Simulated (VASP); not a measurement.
```
CELL_PARAMETERS angstrom
      0.00000     2.75708     2.75708
      2.75708     0.00000     2.75708
      2.75708     2.75708     0.00000
ATOMIC_POSITIONS crystal
  Sr 0.00000 0.00000 0.00000
```

Method: PBE GGA, VASP's PBE PAW potentials (set 64) (plane waves; VASP). Numerical set-up: 500 eV cut-off, 8×8×8 Γ-centred mesh, Gaussian smearing of 0.050 eV, potentials Sr_sv.

Energy and stress use the plane-wave basis of the starting cell.

**Question.** The ions, cell shape and volume at an external pressure of 10.0 GPa are relaxed. Which structure does the run end with?

**Answer.** 
```
CELL_PARAMETERS angstrom
      0.00000     2.61677     2.61677
      2.61677     0.00000     2.61677
      2.61677     2.61677     0.00000
ATOMIC_POSITIONS crystal
  Sr 0.00000 0.00000 0.00000
```
Space group Fm-3m (225), at a tolerance of 0.03 Å.

**Question.** How do energy and volume change from the first to the last step?

**Answer.** The energy (σ→0) changes by +277.7 meV/atom and the volume by -14.5 %, in 3 ionic steps.

```
step  E(σ→0) (eV)  max force (eV/Å)  pressure (GPa)  volume (Å³)
----  -----------  ----------------  --------------  -----------
1         -1.4825             0.000            4.96        41.92
2         -1.1084             0.000           11.56        34.42
3         -1.2048             0.000           10.07        35.84
```

The element is Sr in the fcc structure, its phase at ambient pressure. This run relaxes it under an external pressure of 10 GPa, where real strontium is bcc, so the fcc cell here isn't the stable phase. Symmetry was kept, so distortions that lower it aren't found.
